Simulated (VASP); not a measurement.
Calculation: PBE GGA, VASP's PBE PAW potentials (set 64) (plane waves; VASP 6.6.1).

The input files of a VASP run:

### POSCAR
```
Ge(100) film of 3 layers, H-ended
1
    4.0729350000     0.0000000000     0.0000000000
    0.0000000000     4.0729350000     0.0000000000
    0.0000000000     0.0000000000    18.8020000000
Ge H
3 4
Direct
  0.0000000000   0.0000000000   0.4256098936
  0.5000000000   0.0000000000   0.5000000000
  0.5000000000   0.5000000000   0.5743901064
  0.0000000000   0.3003496940   0.3751855743
  0.0000000000   0.6996503060   0.3751855743
  0.8003496940   0.5000000000   0.6248144257
  0.1996503060   0.5000000000   0.6248144257
```

**INCAR**
```
SYSTEM = Ge(100) film of 3 layers, H-ended
PREC = Normal
ENCUT = 350
EDIFF = 1E-6
NELM = 100
ALGO = Normal
LREAL = .FALSE.
LASPH = .TRUE.
ISMEAR = 0
SIGMA = 0.05
GGA = PE
LMAXMIX = 4
LWAVE = .TRUE.
LCHARG = .FALSE.
NELMIN = 4
SYMPREC = 1E-4
LVHAR = .TRUE.
LORBIT = 11
```

**KPOINTS**
```
kpoints
0
Gamma
 8 8 1
0 0 0
```

POTCAR, in this order: Ge H (PBE.64 set). Program: vasp_std. Read from the step before: WAVECAR.

Output

OUTCAR:
```
 ion  position               nearest neighbor table
   1  0.000  0.000  0.426-   4 1.55   5 1.55   2 2.47   2 2.47
   2  0.500  0.000  0.500-   1 2.47   3 2.47   3 2.47   1 2.47
   3  0.500  0.500  0.574-   6 1.55   7 1.55   2 2.47   2 2.47
   4  0.000  0.300  0.375-   1 1.55
   5  0.000  0.700  0.375-   1 1.55
   6  0.800  0.500  0.625-   3 1.55
   7  0.200  0.500  0.625-   3 1.55
  LATTYP: Found a simple tetragonal cell.
 ALAT       =     4.0729350000
 C/A-ratio  =     4.6163270467
 Subroutine PRICEL returns:
 Original cell was already a primitive cell.
 Subroutine GETGRP returns: Found  8 space group operations
The static configuration has the point symmetry C_2v.
 The point group associated with its full space group is D_2d.
The dynamic configuration has the point symmetry C_2v.
 Subroutine INISYM returns: Found  8 space group operations
 Subroutine IBZKPT returns following result:
 Found     15 irreducible k-points:

 Following reciprocal coordinates:
            Coordinates               Weight
  0.000000  0.000000  0.000000      1.000000
  0.125000  0.000000  0.000000      4.000000
...
```

OSZICAR:
```
       N       E                     dE             d eps       ncg     rms          rms(c)
DAV:   1    -0.257536274251E+02   -0.25754E+02   -0.20689E-06   336   0.980E-03    0.937E-04
DAV:   2    -0.257536273958E+02    0.29305E-07   -0.25234E-07   284   0.394E-03    0.525E-04
DAV:   3    -0.257536273744E+02    0.21380E-07   -0.10703E-07   272   0.229E-03    0.140E-04
DAV:   4    -0.257536273742E+02    0.20771E-09   -0.29865E-08   232   0.124E-03
   1 F= -.25753627E+02 E0= -.25753627E+02  d E =-.271907E-15
```

**OUTCAR**
```
------------------------ aborting loop because EDIFF is reached ----------------------------------------
  FORCE on cell =-STRESS in cart. coord.  units (eV):
  Direction    XX          YY          ZZ          XY          YZ          ZX
  --------------------------------------------------------------------------------------
  Total        1.9950892      1.9950892     -0.3762311      0.0000000      0.0000000      0.0000000
  in kB       10.2483485     10.2483485     -1.9326190      0.0000000      0.0000000      0.0000000
  external PRESSURE =       6.1880260 kB  Pullay stress =       0.0000000 kB
  volume of cell :      311.90
      direct lattice vectors                 reciprocal lattice vectors
     4.072935000  0.000000000  0.000000000     0.245523192  0.000000000  0.000000000
     0.000000000  4.072935000  0.000000000     0.000000000  0.245523192  0.000000000
     0.000000000  0.000000000 18.802000000     0.000000000  0.000000000  0.053185831
 POSITION                                       TOTAL-FORCE (eV/Angst)
 -----------------------------------------------------------------------------------
      0.00000      0.00000      8.00232         0.000000      0.000000      0.026592
      2.03647      0.00000      9.40100         0.000000      0.000000      0.000000
      2.03647      2.03647     10.79968         0.000000      0.000000     -0.026592
      0.00000      1.22330      7.05424         0.000000      0.012699     -0.007890
      0.00000      2.84963      7.05424         0.000000     -0.012699     -0.007890
      3.25977      2.03647     11.74776         0.012699     -0.000000      0.007890
      0.81316      2.03647     11.74776        -0.012699     -0.000000      0.007890
 -----------------------------------------------------------------------------------
    total drift:                               -0.000000      0.000000      0.000000
  FREE ENERGIE OF THE ION-ELECTRON SYSTEM (eV)
  ---------------------------------------------------
  free  energy   TOTEN  =       -25.7536273742 eV

  energy  without entropy=      -25.7536273742  energy(sigma->0) =      -25.75362737

 total charge

# of ion       s       p       d       tot
------------------------------------------
    1        1.098   1.376   0.082   2.556
    2        1.108   1.269   0.053   2.430
    3        1.098   1.376   0.082   2.556
    4        0.541   0.013   0.000   0.554
    5        0.541   0.013   0.000   0.554
    6        0.541   0.013   0.000   0.554
    7        0.541   0.013   0.000   0.554
--------------------------------------------------
tot          5.469   4.074   0.216   9.759
```
(Selected blocks of OUTCAR.)

### OUTCAR
```
 val. band max:       -3.5022929773   @ k =   0.1250   0.0000   0.0000

 cond. band min:      -1.4790363027   @ k =   0.0000   0.0000   0.0000


 Fermi energy:        -3.2287102322

 k-point     1 :       0.0000    0.0000    0.0000
  band No.  band energies     occupation
      1     -14.0286      2.00000
      2     -12.1794      2.00000
      3      -9.2762      2.00000
      4      -5.1734      2.00000
      5      -5.1651      2.00000
      6      -5.1651      2.00000
      7      -3.5025      2.00000
      8      -3.5025      2.00000
      9      -1.4790      0.00000
     10      -0.8342      0.00000
     11       0.5258      0.00000
     12       1.4870      0.00000

 k-point     2 :       0.1250    0.0000    0.0000
  band No.  band energies     occupation
      1     -13.9227      2.00000
      2     -12.1201      2.00000
      3      -9.2920      2.00000
      4      -6.0127      2.00000
      5      -5.1025      2.00000
      6      -4.7363      2.00000
      7      -4.3650      2.00000
      8      -3.5023      2.00000
      9      -1.1608      0.00000
     10       0.0029      0.00000
     11       0.8852      0.00000
     12       1.1230      0.00000

 k-point     3 :       0.2500    0.0000    0.0000
  band No.  band energies     occupation
      1     -13.6201      2.00000
      2     -11.9992      2.00000
      3      -9.3624      2.00000
      4      -6.9835      2.00000
      5      -5.5125      2.00000
      6      -4.9360      2.00000
      7      -4.5756      2.00000
      8      -3.5138      2.00000
      9      -1.0256      0.00000
     10       0.2382      0.00000
     11       1.2924      0.00000
     12       1.9095      0.00000

 k-point     4 :       0.3750    0.0000    0.0000
  band No.  band energies     occupation
      1     -13.1880      2.00000
      2     -11.9965      2.00000
      3      -9.4132      2.00000
      4      -7.8166      2.00000
      5      -6.1687      2.00000
      6      -4.7397      2.00000
...
```

The cell is a thin slab with vacuum, built from Ge (diamond).
